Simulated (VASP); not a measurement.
VASP ran on this input.

### INCAR
```
SYSTEM = W
PREC = Accurate
ENCUT = 400
EDIFF = 1E-6
NELM = 100
ALGO = Normal
LREAL = .FALSE.
LASPH = .TRUE.
ISMEAR = 0
SIGMA = 0.001
GGA = PE
LMAXMIX = 6
LWAVE = .FALSE.
LCHARG = .FALSE.
ISIF = 2
```

### POSCAR
```
W
1
   -1.6116000000     1.6116000000     1.6116000000
    1.6116000000    -1.6116000000     1.6116000000
    1.6116000000     1.6116000000    -1.6116000000
W
1
Direct
  0.0000000000   0.0000000000   0.0000000000
```

### KPOINTS
```
Automatic mesh
0
Gamma
4 4 4
0 0 0
```

POTCAR, in this order: W_sv (PBE.64 set). Program: vasp_std.

The resulting files:

**standard output**
```
 POSCAR found type information on POSCAR W
 POSCAR found :  1 types and       1 ions
 Reading from existing POTCAR
 Reading from existing POTCAR
 LDA part: xc-table for (Slater+PW92), standard interpolation
 POSCAR, INCAR and KPOINTS ok, starting setup
 WAVECAR not read
 entering main loop
       N       E                     dE             d eps       ncg     rms          rms(c)
DAV:   1     0.602713298696E+02    0.60271E+02   -0.66241E+03   176   0.121E+03
DAV:   2    -0.115255558504E+02   -0.71797E+02   -0.69774E+02   191   0.284E+02
DAV:   3    -0.133232429811E+02   -0.17977E+01   -0.17861E+01   197   0.434E+01
DAV:   4    -0.133329022936E+02   -0.96593E-02   -0.96592E-02   185   0.366E+00
DAV:   5    -0.133329735933E+02   -0.71300E-04   -0.71299E-04   194   0.312E-01    0.188E+01
DAV:   6    -0.128915846305E+02    0.44139E+00   -0.57680E-01   182   0.968E+00    0.739E+00
DAV:   7    -0.127798944219E+02    0.11169E+00   -0.29747E-01   185   0.652E+00    0.659E-01
DAV:   8    -0.127762558570E+02    0.36386E-02   -0.32193E-03   179   0.815E-01    0.931E-02
DAV:   9    -0.127762825175E+02   -0.26660E-04   -0.63729E-05   199   0.102E-01    0.564E-02
DAV:  10    -0.127762797202E+02    0.27973E-05   -0.12238E-05   185   0.502E-02    0.125E-02
DAV:  11    -0.127762801736E+02   -0.45341E-06   -0.16792E-07   109   0.488E-03
   1 F= -.12776280E+02 E0= -.12776280E+02  d E =0.000000E+00
```

OUTCAR:
```
------------------------ aborting loop because EDIFF is reached ----------------------------------------
  FORCE on cell =-STRESS in cart. coord.  units (eV):
  Direction    XX          YY          ZZ          XY          YZ          ZX
  --------------------------------------------------------------------------------------
  Total       -1.1259885     -1.1259885     -1.1259885     -0.0000000     -0.0000000      0.0000000
  in kB     -107.7488782   -107.7488782   -107.7488782     -0.0000000     -0.0000000      0.0000000
  external PRESSURE =    -107.7488782 kB  Pullay stress =       0.0000000 kB
  volume of cell :       16.74
      direct lattice vectors                 reciprocal lattice vectors
    -1.611600000  1.611600000  1.611600000     0.000000000  0.310250683  0.310250683
     1.611600000 -1.611600000  1.611600000     0.310250683  0.000000000  0.310250683
     1.611600000  1.611600000 -1.611600000     0.310250683  0.310250683  0.000000000
 POSITION                                       TOTAL-FORCE (eV/Angst)
 -----------------------------------------------------------------------------------
      0.00000      0.00000      0.00000        -0.000000      0.000000     -0.000000
 -----------------------------------------------------------------------------------
    total drift:                                0.000000      0.000000      0.000000
  FREE ENERGIE OF THE ION-ELECTRON SYSTEM (eV)
  ---------------------------------------------------
  free  energy   TOTEN  =       -12.7762801736 eV

  energy  without entropy=      -12.7762801736  energy(sigma->0) =      -12.77628017
```
(Selected blocks of OUTCAR.)

### Question
The run ends quietly. Is anything wrong with it?

### Answer
The cause: a metal was run with a tiny SIGMA on a coarse mesh. The run ends without an error. Against the sound run, the energy per atom (σ→0) increases by 0.162 eV/atom; the pressure falls by 1.09 GPa. To mend it, set ISMEAR = 1, set SIGMA = 0.1, correct KPOINTS.
**KPOINTS**
```
Automatic mesh
0
Gamma
12 12 12
0 0 0
```
The mended run (PBE GGA, plane waves, VASP's PBE PAW potentials (set 64)) converges, and its OSZICAR ends with
```
   1 F= -.12937953E+02 E0= -.12937988E+02  d E =0.104414E-03
```

The compound is W in the bcc structure. The cell was not relaxed at this level.
